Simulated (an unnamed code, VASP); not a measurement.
# Cross-check of TiCoSeSCl2 (1T-CoCl2 under 1T-TiSSe, AA) between VASP and the unnamed code, part 2 of 2

Aim: how closely do two programs agree when they are given the same cell, functional and k mesh? The cell is taken from a series of runs on this material, whose earlier steps may have relaxed, scaled, displaced or heated it; both programs get it as it stands.

VASP 6.6.1 and the unnamed code.

So far: The starting structure; the unnamed code: single point, PBE with D3(BJ), DFT+U.

## 3. VASP: single point, PBE with D3(BJ), DFT+U

Level of this step: PBE with D3(BJ), DFT+U (Co d 4 eV), spin-polarised from a ferromagnetic start; plane waves and PAW (Cl, Co, Se, Ti_sv, S) (VASP).

The same cell, functional, mesh and smearing now go to VASP, with its own data sets.

Lines of VASP's logs that name or quote its potential files are left out.

File INCAR:

```
SYSTEM = TiCoSeSCl2
PREC = Accurate
ENCUT = 520
EDIFF = 1E-06
NELM = 200
ISMEAR = -1
SIGMA = 0.05
LREAL = .FALSE.
ALGO = Normal
GGA = PE
IVDW = 12
NBANDS = 34
ISPIN = 2
MAGMOM = 0.11 0.11 2.63 0 0 0
LDAU = .TRUE.
LDAUTYPE = 2
LDAUL = -1 2 -1 -1 -1
LDAUU = 0 4 0 0 0
LDAUJ = 0 0 0 0 0
LDAUPRINT = 1
LASPH = .TRUE.
LMAXMIX = 4
LORBIT = 11
LWAVE = .FALSE.
LCHARG = .FALSE.
ISIF = 2
LDIPOL = .TRUE.
IDIPOL = 3
DIPOL = 0.5 0.5 0.499
LVHAR = .TRUE.
GGA_COMPAT = .FALSE.
NELMDL = -8
KPAR = 2
```

File POSCAR:

```
TiCoSeSCl2
1.0
    3.4881603815      0.0000000000      0.0000000000
   -1.7440801907      3.0208355028      0.0000000000
    0.0000000000      0.0000000000     26.7988549593
Cl Co Se Ti S
2 1 1 1 1
Direct
    0.6666666667      0.3333333333      0.3358352442
    0.3333333333      0.6666666667      0.4384138756
    0.0000000000      0.0000000000      0.3872600025
    0.6666666667      0.3333333333      0.5547558812
    0.0000000000      0.0000000000      0.6146708780
    0.3333333333      0.6666666667      0.6641647558
```

File KPOINTS:

```
Automatic mesh
0
Gamma
18 18 1
0 0 0
```

The projector-augmented-wave data sets are Cl, Co, Se, Ti_sv and S (PBE family, release 64).

Launch:

```console
$ mpirun -np 2 vasp_std
```

Numbers of over 12 decimals in the logs are rounded to 6 here.

Log:

```text
[banner, memory and clock lines left out]
running    2 mpi-ranks, on    1 nodes
 distrk:  each k-point on    1 cores,    2 groups
 distr:  one band on    1 cores,    1 groups

 POSCAR found type information on POSCAR ClCoSeTiS
 POSCAR found :  5 types and       6 ions
 LDA part: xc-table for (Slater+PW92), standard interpolation
 POSCAR, INCAR and KPOINTS ok, starting setup
 FFT: planning ... GRIDC
 FFT: planning ... GRID_SOFT
 FFT: planning ... GRID
 WAVECAR not read
 entering main loop
       N       E                     dE             d eps       ncg     rms          rms(c)
DAV:   1     0.419708100733E+03    0.41971E+03   -0.19898E+04  5584   0.116E+03
DAV:   2     0.310917866871E+02   -0.38862E+03   -0.36701E+03  6002   0.297E+02
DAV:   3    -0.299156003696E+02   -0.61007E+02   -0.59799E+02  7490   0.115E+02
DAV:   4    -0.336252503982E+02   -0.37097E+01   -0.36924E+01  7758   0.271E+01
DAV:   5    -0.338935782746E+02   -0.26833E+00   -0.26822E+00  7342   0.487E+00
DAV:   6    -0.338980792897E+02   -0.45010E-02   -0.45005E-02  7144   0.799E-01
DAV:   7    -0.338983132732E+02   -0.23398E-03   -0.23398E-03  7552   0.147E-01
DAV:   8    -0.338983161426E+02   -0.28694E-05   -0.28692E-05  7248   0.187E-02    0.238E+01
DAV:   9    -0.692947387301E+02   -0.35396E+02   -0.34494E+02  7444   0.113E+02    0.636E+01
DAV:  10    -0.303012135398E+02    0.38994E+02   -0.15131E+02  7458   0.592E+01    0.250E+01
DAV:  11    -0.353251852896E+02   -0.50240E+01   -0.21564E+01  7310   0.433E+01    0.282E+01
DAV:  12    -0.295975206191E+02    0.57277E+01   -0.29549E+01  6966   0.372E+01    0.120E+01
DAV:  13    -0.298528527214E+02   -0.25533E+00   -0.37443E+00  6916   0.128E+01    0.679E+00
DAV:  14    -0.302535343358E+02   -0.40068E+00   -0.13689E+00  7692   0.997E+00    0.512E+00
[...]
DAV:  44    -0.302983397275E+02   -0.10316E-04   -0.25295E-07  4032   0.786E-03    0.157E-03
DAV:  45    -0.302983485522E+02   -0.88246E-05   -0.22309E-07  4142   0.450E-03    0.172E-03
DAV:  46    -0.302983521499E+02   -0.35978E-05   -0.14684E-07  4306   0.211E-03    0.122E-03
DAV:  47    -0.302983543382E+02   -0.21883E-05   -0.46666E-08  3978   0.271E-03    0.106E-03
DAV:  48    -0.302983593078E+02   -0.49696E-05   -0.76774E-08  4156   0.352E-03    0.975E-04
DAV:  49    -0.302983619611E+02   -0.26533E-05   -0.10042E-07  4174   0.470E-03    0.761E-04
DAV:  50    -0.302983632415E+02   -0.12804E-05   -0.45824E-08  4056   0.305E-03    0.393E-04
DAV:  51    -0.302983641899E+02   -0.94843E-06   -0.25143E-08  4164   0.120E-03
   1 F= -.31914638E+02 E0= -.31912126E+02  d E =-.502428E-02  mag=     3.0003
```

OUTCAR, selected parts (step 3):

```text
ion  position               nearest neighbor table
   1  0.667  0.333  0.336-   3 2.44   3 2.44   3 2.44
   2  0.333  0.667  0.438-   3 2.44   3 2.44   3 2.44
   3  0.000  0.000  0.387-   2 2.44   2 2.44   2 2.44   1 2.44   1 2.44   1 2.44
   4  0.667  0.333  0.555-   5 2.58   5 2.58   5 2.58
   5  0.000  0.000  0.615-   6 2.41   6 2.41   6 2.41   4 2.58   4 2.58   4 2.58
   6  0.333  0.667  0.664-   5 2.41   5 2.41   5 2.41

  LATTYP: Found a hexagonal cell.
 ALAT       =     3.4881603815
 C/A-ratio  =     7.6828046960

 Subroutine GETGRP returns: Found  6 space group operations
 (whereof  6 operations were pure point group operations)

The static configuration has the point symmetry C_3v.

 Found     37 irreducible k-points:

   k-points           NKPTS =     37   k-points in BZ     NKDIM =     37   number of bands    NBANDS=     34

   dimension x,y,z NGX =    28 NGY =   28 NGZ =  200
   dimension x,y,z NGXF=    56 NGYF=   56 NGZF=  400

   ENCUT  =  520.0 eV  38.22 Ry    6.18 a.u.   6.49  6.49 49.83*2*pi/ulx,y,z

   NELECT =      47.0000    total number of electrons

 k-points in reciprocal lattice and weights: Automatic mesh
   0.00000000  0.00000000  0.00000000       0.003
   0.05555556  0.00000000  0.00000000       0.019
   0.11111111  0.00000000  0.00000000       0.019
   0.16666667 -0.00000000  0.00000000       0.019
   0.22222222  0.00000000  0.00000000       0.019
   0.27777778 -0.00000000  0.00000000       0.019
   0.33333333  0.00000000  0.00000000       0.019
   0.38888889 -0.00000000  0.00000000       0.019
   0.44444444  0.00000000  0.00000000       0.019
[...]
0.33333333  0.27777778  0.00000000       0.037
   0.33333333  0.33333333  0.00000000       0.006

atom =   3  type =  2  l = 2

 onsite density matrix

spin component  1

  0.9742  0.0000 -0.0000 -0.0180 -0.0000
  0.0000  0.9856  0.0000  0.0000 -0.0180
 -0.0000  0.0000  0.9656  0.0000 -0.0000
 -0.0180  0.0000  0.0000  0.9856 -0.0000
 -0.0000 -0.0180 -0.0000 -0.0000  0.9742

spin component  2

  0.4912 -0.0000 -0.0000  0.4029  0.0000
 -0.0000  0.6030 -0.0000  0.0000  0.4029
 -0.0000 -0.0000  0.0264 -0.0000 -0.0000
  0.4029  0.0000 -0.0000  0.6030  0.0000
  0.0000  0.4029 -0.0000  0.0000  0.4912

 occupancies and eigenvectors

  o =  0.0264  v =  0.0000  0.0000  0.0000  0.0000  0.0000 -0.0000  0.0000 -1.0000  0.0000 -0.0000      0.0000  0.0000  0.0000  0.0000  0.0000  0.0000  0.0000  0.0000  0.0000  0.0000
  o =  0.1403  v =  0.0000  0.0000  0.0000  0.0000  0.0000 -0.2771 -0.6108 -0.0000  0.2413  0.7014      0.0000  0.0000  0.0000  0.0000  0.0000  0.0000  0.0000  0.0000  0.0000  0.0000
  o =  0.1403  v =  0.0000  0.0000  0.0000  0.0000  0.0000 -0.7014  0.2413  0.0000  0.6108 -0.2771      0.0000  0.0000  0.0000  0.0000  0.0000  0.0000  0.0000  0.0000  0.0000  0.0000
  o =  0.9538  v =  0.0000  0.0000  0.0000  0.0000  0.0000  0.2412 -0.7014  0.0000  0.2770 -0.6108      0.0000  0.0000  0.0000  0.0000  0.0000  0.0000  0.0000  0.0000  0.0000  0.0000
  o =  0.9538  v =  0.0000  0.0000  0.0000  0.0000  0.0000 -0.6108 -0.2770  0.0000 -0.7014 -0.2412      0.0000  0.0000  0.0000  0.0000  0.0000  0.0000  0.0000  0.0000  0.0000  0.0000
  o =  0.9610  v = -0.2965  0.5493  0.0000 -0.2169  0.7506  0.0000  0.0000  0.0000  0.0000  0.0000      0.0000  0.0000  0.0000  0.0000  0.0000  0.0000  0.0000  0.0000  0.0000  0.0000
  o =  0.9610  v = -0.7506 -0.2169 -0.0000 -0.5493 -0.2965  0.0000  0.0000  0.0000  0.0000  0.0000      0.0000  0.0000  0.0000  0.0000  0.0000  0.0000  0.0000  0.0000  0.0000  0.0000
  o =  0.9656  v =  0.0000  0.0000 -1.0000  0.0000  0.0000  0.0000  0.0000  0.0000  0.0000  0.0000      0.0000  0.0000  0.0000  0.0000  0.0000  0.0000  0.0000  0.0000  0.0000  0.0000
  o =  0.9988  v =  0.2169  0.7506  0.0000 -0.2964 -0.5493  0.0000  0.0000  0.0000  0.0000  0.0000      0.0000  0.0000  0.0000  0.0000  0.0000  0.0000  0.0000  0.0000  0.0000  0.0000
  o =  0.9988  v = -0.5493  0.2964  0.0000  0.7506 -0.2169  0.0000  0.0000  0.0000  0.0000  0.0000      0.0000  0.0000  0.0000  0.0000  0.0000  0.0000  0.0000  0.0000  0.0000  0.0000

 dipolmoment           0.000000      0.000000      0.009209 electrons x Angstroem

 average (electrostatic) potential at core
       1 -97.2357       2 -97.2857       3 -91.1169       4 -58.9297       5 -82.8879
       6 -92.3849

 E-fermi :  -1.0366

 spin component 1
 k-point     1 :       0.0000    0.0000    0.0000
  band No.  band energies     occupation
    ...
     19      -3.8109      1.00000
     20      -3.8109      1.00000
     21      -3.0384      1.00000
     22      -3.0384      1.00000
     23      -2.3582      1.00000
     24      -0.7693      0.00475
     25      -0.7693      0.00475
     26      -0.6593      0.00053
     27      -0.6593      0.00053
     28      -0.0201      0.00000
    ...

 k-point     2 :       0.0556    0.0000    0.0000
  band No.  band energies     occupation
    ...
     21      -3.1454      1.00000
     22      -3.0539      1.00000
     23      -2.2702      1.00000
     24      -1.2251      0.97746
     25      -1.0748      0.68226
     26      -0.4961      0.00002
     27      -0.3638      0.00000
     28       0.0900      0.00000
     29       2.2913      0.00000
     30       2.4355      0.00000
    ...

 k-point     3 :       0.1111    0.0000    0.0000
  band No.  band energies     occupation
    ...
     21      -3.4266      1.00000
     22      -3.0919      1.00000
     23      -2.1277      1.00000
     24      -1.8860      1.00000
     25      -1.4115      0.99945
     26      -0.4875      0.00002
     27      -0.0610      0.00000
     28       0.2781      0.00000
     29       1.9492      0.00000
     30       2.3492      0.00000
    ...

 k-point     4 :       0.1667   -0.0000    0.0000
  band No.  band energies     occupation
    ...
     21      -3.7443      1.00000
     22      -3.1339      1.00000
     23      -2.7018      1.00000
     24      -1.9653      1.00000
     25      -1.7083      1.00000
     26      -0.5520      0.00006
     27       0.1695      0.00000
     28       0.4159      0.00000
     29       1.6836      0.00000
     30       2.2608      0.00000
    ...

 k-point     5 :       0.2222    0.0000    0.0000
  band No.  band energies     occupation
    ...
     21      -3.7191      1.00000
     22      -3.4083      1.00000
     23      -3.1655      1.00000
     24      -2.0127      1.00000
     25      -1.9445      1.00000
     26      -0.6555      0.00049
     27       0.3048      0.00000
     28       0.4917      0.00000
     29       1.6404      0.00000
     30       2.2146      0.00000
    ...

 k-point     6 :       0.2778   -0.0000    0.0000
  band No.  band energies     occupation
    ...
     21      -3.7141      1.00000
     22      -3.6747      1.00000
     23      -3.1837      1.00000
     24      -2.2177      1.00000
     25      -2.1080      1.00000
     26      -0.7687      0.00469
     27       0.3507      0.00000
     28       0.5422      0.00000
     29       1.8024      0.00000
     30       2.2227      0.00000
    ...

 Edisp (eV)   -1.61627

  Total      -0.30955    -0.30955    -0.19373    -0.00000    -0.00000    -0.00000
  in kB      -1.75631    -1.75631    -1.09917    -0.00000    -0.00000    -0.00000
  external pressure =       -1.54 kB  Pullay stress =        0.00 kB

  energy-cutoff  :      520.00
  volume of cell :      282.38
      direct lattice vectors                 reciprocal lattice vectors
     3.488160382  0.000000000  0.000000000     0.286684066  0.165517123  0.000000000
    -1.744080191  3.020835503  0.000000000     0.000000000  0.331034245  0.000000000
     0.000000000  0.000000000 26.798854959     0.000000000  0.000000000  0.037315027

 POSITION                                       TOTAL-FORCE (eV/Angst)
 -----------------------------------------------------------------------------------
      1.74408      1.00695      9.00000        -0.000000      0.000000      0.067489
     -0.00000      2.01389     11.74899         0.000000     -0.000000     -0.067435
      0.00000      0.00000     10.37812        -0.000000     -0.000000     -0.000893
      1.74408      1.00695     14.86682        -0.000000     -0.000000     -0.011746
      0.00000      0.00000     16.47248        -0.000000     -0.000000      0.004117
     -0.00000      2.01389     17.79885         0.000000     -0.000000      0.008467
 -----------------------------------------------------------------------------------
    total drift:                                0.000000     -0.000000     -0.001154

  FREE ENERGIE OF THE ION-ELECTRON SYSTEM (eV)
  ---------------------------------------------------
  free  energy   TOTEN  =       -31.9146384619 eV

  energy  without entropy=      -31.9096141850  energy(sigma->0) =      -31.91212632

 vacuum level on the upper side and lower side of the slab         4.453         4.296

 total charge
# of ion       s       p       d       tot
------------------------------------------
    1        1.601   3.536   0.000   5.137
    2        1.602   3.536   0.000   5.138
    3        0.300   0.330   7.079   7.709
    4        1.476   2.346   0.033   3.855
    5        2.185   6.174   1.807  10.166
    6        1.351   2.394   0.000   3.744
--------------------------------------------------
tot          8.515  18.316   8.919  35.749

 magnetization (x)
# of ion       s       p       d       tot
------------------------------------------
    1        0.007   0.099   0.000   0.106
    2        0.007   0.099   0.000   0.106
    3        0.016   0.012   2.668   2.696
    4        0.000   0.001   0.000   0.001
    5        0.000   0.000   0.002   0.002
    6        0.000   0.001   0.000   0.001
--------------------------------------------------
tot          0.030   0.212   2.670   2.912

[... 6 further parts left out ...]
```

## 4. Side by side

Known differences besides the potentials themselves: VASP starts from the moments at which the unnamed code ended; U acts on the PAW sphere in VASP and on atomic orbitals in the unnamed code, so only states and trends compare; the data sets hold 65 valence electrons in the unnamed code (on its default PAW (the set named soft_2) files) and 47 in VASP; the cutoff is 420 eV in the unnamed code and 520 eV in VASP; site moments are counted in spheres of each program's own size. Total energies have different zeros and are not compared.

Both answers:

| quantity | unnamed code | VASP | difference |
| --- | --- | --- | --- |
| total moment (μB) | 3.00 | 3.00 | 0.00 |
| moment on Co3 (μB) | 2.63 | 2.70 | -0.07 |
| moment on Cl1 (μB) | 0.12 | 0.11 | +0.01 |
| moment on Cl2 (μB) | 0.11 | 0.11 | +0.01 |
| work function, lower of the two faces (eV) | 5.33 | 5.33 | 0.00 |
| work function, higher of the two faces (eV) | 5.50 | 5.49 | +0.01 |

Where the cell holds vacuum, a pressure given here is an average over it and none of the material.

## 5. Outcome

| Item | Value |
| --- | --- |
| difference in work function, higher of the two faces (single point, PBE with D3(BJ), DFT+U) | 0.0078 eV |

What this shows: The difference in work function, higher of the two faces is 0.0078 eV (single point, PBE with D3(BJ), DFT+U). The data sets hold unlike numbers of valence electrons (65 in the unnamed code and 47 in VASP), so part of the differences may come from the potentials. How closely two codes agree says nothing of how well the functional describes the real material.

[Lines on the potential files, build, host, timing and source positions are cut from VASP's logs without a mark.]

[Logs are printed without paths, hosts, clocks, repeated set-up lines and the standing remarks that a program may print on its own settings, such as how far it seeks lower states.]

[Hosts, paths, dates, database ids (printed as entryN), source tags and the programs' standing remarks are cut or masked in the printed files.]

[VASP runs that did not converge can be left out without a line of their own.]
